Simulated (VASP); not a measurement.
Computed with RPBE GGA, VASP's PBE PAW potentials (set 64) (plane waves; VASP).

VASP input:

**INCAR**
```
! general
SYSTEM  = ZnTe
PREC    = Accurate
ENCUT   = 520   ! plane-wave cut-off (eV)
LREAL   = .FALSE.   ! projection in real space or not
LASPH   = .TRUE.

! electronic loop
EDIFF   = 1E-6   ! SCF stop (eV)
NELM    = 100   ! most electronic steps
ALGO    = Normal
LMAXMIX = 4   ! l cut-off of mixed one-centre charges

! smearing
ISMEAR  = 0
SIGMA   = 0.05

! functional
GGA     = RP   ! RPBE

! ions
IBRION  = 2   ! conjugate gradients
NSW     = 60   ! most ionic steps
ISIF    = 3
EDIFFG  = -0.01   ! ionic stop

! output
LWAVE   = .FALSE.
LCHARG  = .FALSE.
```

### POSCAR
```
ZnTe
1
    0.0000000000     3.1338046082     3.1338046082
    3.1338046082     0.0000000000     3.1338046082
    3.1338046082     3.1338046082     0.0000000000
Zn Te
1 1
Direct
  0.0000000000   0.0000000000   0.0000000000
  0.2500000000   0.2500000000   0.2500000000
```

KPOINTS:
```
K-points
0
Gamma
  7 7 7
0 0 0
```

POTCAR, in this order: Zn Te (PBE.64 set). Program: vasp_std.

### Question
What will the output report for the number of irreducible k-points (NKPTS), largest plane-wave count, number of space-group operations, FFT grid (NGX, NGY, NGZ)?

### Answer

```json
{
 "number of irreducible k-points (NKPTS)": "20",
 "largest_plane_wave_count": "1673",
 "number_of_space_group_operations": "24",
 "FFT grid (NGX, NGY, NGZ)": "36 × 36 × 36"
}
```

The compound is ZnTe in the zinc blende structure. It was relaxed first, which changed the volume by +8 %. The start is the result of an earlier pass.
